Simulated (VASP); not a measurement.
VASP runs on NiSb (NiAs type) share one base input (PBE GGA, plane waves, VASP's PBE PAW potentials (set 64)) and change the settings named in each case.

### POSCAR
```
NiSb
1
    1.9650000000    -3.4034800000     0.0000000000
    1.9650000000     3.4034800000     0.0000000000
    0.0000000000     0.0000000000     5.1300000000
Ni Sb
2 2
Direct
  0.0000000000   0.0000000000   0.5000000000
  0.0000000000   0.0000000000   0.0000000000
  0.3333330000   0.6666670000   0.2500000000
  0.6666670000   0.3333330000   0.7500000000
```

INCAR:
```
ALGO  =  Normal
EDIFF  =  1E-6
ENCUT  =  400
GGA  =  PE
ISIF  =  2
ISMEAR  =  1
LASPH  =  .TRUE.
LCHARG  =  .FALSE.
LMAXMIX  =  4
LREAL  =  .FALSE.
LWAVE  =  .FALSE.
NELM  =  100
PREC  =  Accurate
SIGMA  =  0.1
SYSTEM  =  NiSb
```

**KPOINTS**
```
Automatic mesh
0
Gamma
8 8 6
0 0 0
```

POTCAR, in this order: Ni Sb (PBE.64 set). Program: vasp_std.

| change | E(σ→0) (eV/atom) | pressure (GPa) | −TS (eV) |
|---|---|---|---|
| base run | -5.0727 | 3.31 | 0.0007 |
| LDAU = .TRUE., LDAUJ = 0 0, LDAUL = 2 -1, LDAUTYPE = 2, LDAUU = 1.0 0 | -4.7613 | 2.47 | 0.0002 |
| LDAU = .TRUE., LDAUJ = 0 0, LDAUL = 2 -1, LDAUTYPE = 2, LDAUU = 2.0 0 | -4.4590 | 1.44 | 0.0002 |
| LDAU = .TRUE., LDAUJ = 0 0, LDAUL = 2 -1, LDAUTYPE = 2, LDAUU = 3.0 0 | -4.1662 | 0.53 | 0.0006 |
| LDAU = .TRUE., LDAUJ = 0 0, LDAUL = 2 -1, LDAUTYPE = 2, LDAUU = 4.0 0 | -3.8836 | -0.43 | 0.0012 |
| LDAU = .TRUE., LDAUJ = 0 0, LDAUL = 2 -1, LDAUTYPE = 2, LDAUU = 5.0 0 | -3.6114 | -1.43 | 0.0015 |
| LDAU = .TRUE., LDAUJ = 0 0, LDAUL = 2 -1, LDAUTYPE = 2, LDAUU = 6.0 0 | -3.3504 | … | 0.0012 |
| LDAU = .TRUE., LDAUJ = 0 0, LDAUL = 2 -1, LDAUTYPE = 2, LDAUU = 8.0 0 | -2.8650 | -4.90 | 0.0000 |
| LDAU = .TRUE., LDAUJ = 0 0, LDAUL = 2 -1, LDAUTYPE = 2, LDAUU = 5.0 0, LMAXMIX = 2 | -3.6114 | -1.41 | 0.0015 |

### Question
Complete the blanks.

### Answer

- LDAU = .TRUE., LDAUJ = 0 0, LDAUL = 2 -1, LDAUTYPE = 2, LDAUU = 6.0 0, pressure (GPa): -2.59

Energies of different potentials or functionals have different zeros. Unless said otherwise, spin-orbit coupling is left out, though it shifts the bands of the heavy elements here. The base run's pressure lies -0.21 GPa from that at 775 eV (Pulay error).

Left out are runs that ran out of time, are held back, or changed the cell or the kind of run, fixed moments of cells without a moment, rows past the twelfth, gaps on odd meshes, pressures of charged cells and columns that move by less than the noise.

The compound is NiSb in the NiAs type structure. The cell was not relaxed at this level. The run is not spin-polarised, so no magnetic state was tried.
